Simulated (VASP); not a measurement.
OSZICAR of a VASP run on NaF (rock salt):

OSZICAR:
```
       N       E                     dE             d eps       ncg     rms          rms(c)
DAV:   1     0.118704534007E+03    0.11870E+03   -0.91310E+03  2268   0.178E+03
DAV:   2    -0.868730707193E+01   -0.12739E+03   -0.11930E+03  2381   0.414E+02
DAV:   3    -0.160092474150E+02   -0.73219E+01   -0.72965E+01  2600   0.985E+01
DAV:   4    -0.160889928798E+02   -0.79745E-01   -0.79730E-01  2528   0.110E+01
DAV:   5    -0.160899142960E+02   -0.92142E-03   -0.92140E-03  2559   0.121E+00    0.482E+00
DAV:   6    -0.126982012618E+02    0.33917E+01   -0.15096E+00  2871   0.183E+01    0.160E+00
DAV:   7    -0.126317330401E+02    0.66468E-01   -0.10271E+00  2256   0.140E+01    0.171E+00
DAV:   8    -0.128821746836E+02   -0.25044E+00   -0.40926E-01  2244   0.990E+00    0.641E-01
DAV:   9    -0.123241327781E+02    0.55804E+00   -0.17691E-01  2244   0.507E+00    0.909E-01
DAV:  10    -0.126035400904E+02   -0.27941E+00   -0.26427E-01  2244   0.628E+00    0.278E-01
DAV:  11    -0.126035533101E+02   -0.13220E-04   -0.61881E-03  2598   0.961E-01    0.327E-01
DAV:  12    -0.125898039870E+02    0.13749E-01   -0.72753E-03  2253   0.156E+00    0.103E-01
DAV:  13    -0.125915086918E+02   -0.17047E-02   -0.15715E-03  2325   0.554E-01    0.196E-02
DAV:  14    -0.125916775003E+02   -0.16881E-03   -0.15614E-04  2271   0.182E-01    0.300E-02
DAV:  15    -0.125916171075E+02    0.60393E-04   -0.23177E-04  2265   0.207E-01    0.101E-02
DAV:  16    -0.125916937319E+02   -0.76624E-04   -0.43342E-05  2292   0.968E-02    0.260E-03
DAV:  17    -0.125916930224E+02    0.70949E-06   -0.18537E-06  2541   0.203E-02    0.151E-03
DAV:  18    -0.125916907895E+02    0.22329E-05   -0.17028E-07  2430   0.701E-03    0.101E-03
DAV:  19    -0.125916908932E+02   -0.10369E-06   -0.55032E-07  2283   0.120E-02    0.614E-04
DAV:  20    -0.125916907940E+02    0.99180E-07   -0.23141E-08  1389   0.203E-03
   1 F= -.12591691E+02 E0= -.12591691E+02  d E =-.147717E-12
```

Q: Which electronic solver shows in the log?

A: It is blocked Davidson (ALGO = Normal, or the opening steps of other solvers). The INCAR had ALGO = Normal.

Q: Can the final energy be trusted as converged?

A: The run converged. It stopped with EDIFF = 1E-7, NELM = 100 (r2SCAN meta-GGA, plane waves, VASP's PBE PAW potentials (set 64)).

The compound is NaF in the rock salt structure. This cell was strained or had an atom moved on purpose.
